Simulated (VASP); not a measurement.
Calculation: HSE06 screened hybrid with D3 dispersion (Becke-Johnson damping), VASP's PBE PAW potentials (set 64) (plane waves; VASP).

The input files of a VASP run:

INCAR:
```
SYSTEM = ZnSnO3
PREC = Accurate
ENCUT = 400
EDIFF = 1E-6
NELM = 100
ALGO = Normal
LREAL = .FALSE.
LASPH = .TRUE.
ISMEAR = -1
SIGMA = 0.02
GGA = PE
HFSCREEN = 0.2
AEXX = 0.25
LHFCALC = .TRUE.
PRECFOCK = Fast
ISYM = 3
LMAXMIX = 4
LWAVE = .FALSE.
LCHARG = .FALSE.
ISIF = 2
IVDW = 12
```

KPOINTS:
```
K-points
0
G
3 3 3
```

**POSCAR**
```
ZnSnO3
1
    2.6754450000     1.5446690000     4.7414830000
   -2.6754450000     1.5446690000     4.7414830000
    0.0000000000    -3.0893380000     4.7414830000
Zn Sn O
2 2 6
Direct
  0.2840700000   0.2840700000   0.2840700000
  0.7840700000   0.7840700000   0.7840700000
  0.0018400000   0.0018400000   0.0018400000
  0.5018400000   0.5018400000   0.5018400000
  0.8927700000   0.2128100000   0.6071000000
  0.6071000000   0.8927700000   0.2128100000
  0.2128100000   0.6071000000   0.8927700000
  0.1071000000   0.7128100000   0.3927700000
  0.7128100000   0.3927700000   0.1071000000
  0.3927700000   0.1071000000   0.7128100000
```

POTCAR, in this order: Zn Sn_d O (PBE.64 set). Program: vasp_std.

Output

**stdout**
```
 POSCAR found type information on POSCAR ZnSnO
 POSCAR found :  3 types and      10 ions
 Reading from existing POTCAR
 Reading from existing POTCAR

 -----------------------------------------------------------------------------
|                                                                             |
|     EEEEEEE  RRRRRR   RRRRRR   OOOOOOO  RRRRRR      ###     ###     ###     |
|     E        R     R  R     R  O     O  R     R     ###     ###     ###     |
|     E        R     R  R     R  O     O  R     R     ###     ###     ###     |
|     EEEEE    RRRRRR   RRRRRR   O     O  RRRRRR       #       #       #      |
|     E        R   R    R   R    O     O  R   R                               |
|     E        R    R   R    R   O     O  R    R      ###     ###     ###     |
|     EEEEEEE  R     R  R     R  OOOOOOO  R     R     ###     ###     ###     |
|                                                                             |
|     Unsupported xc functional, please specify VDW_S6, VDW_S8, VDW_A1        |
|     and VDW_A2 in the INCAR file.                                           |
|                                                                             |
|       ---->  I REFUSE TO CONTINUE WITH THIS SICK JOB ... BYE!!! <----       |
|                                                                             |
 -----------------------------------------------------------------------------
```

VASP stops with an error: Unsupported xc functional, please specify VDW_S6, VDW_S8, VDW_A1 and VDW_A2 in the INCAR file. ----> I REFUSE TO CONTINUE WITH THIS SICK JOB ... BYE!!! <----

The structure comes from a computed database's ZnSnO3 entry; how it stands against other phases isn't given here. The cell was not relaxed at this level. The k-mesh is coarse (spacing up to 0.48 per Å, 2π included), but that has no bearing on the error: VASP stopped before the first electronic step, so the run gives no energy or gap. The run is one of a series of settings (AEXX = 0.25, HFSCREEN = 0.2, ISYM = 3, IVDW = 12, LHFCALC = .TRUE., PRECFOCK = Fast, KPOINTS 3×3×3 Γ-centred mesh against the base run), some of them coarse on purpose.
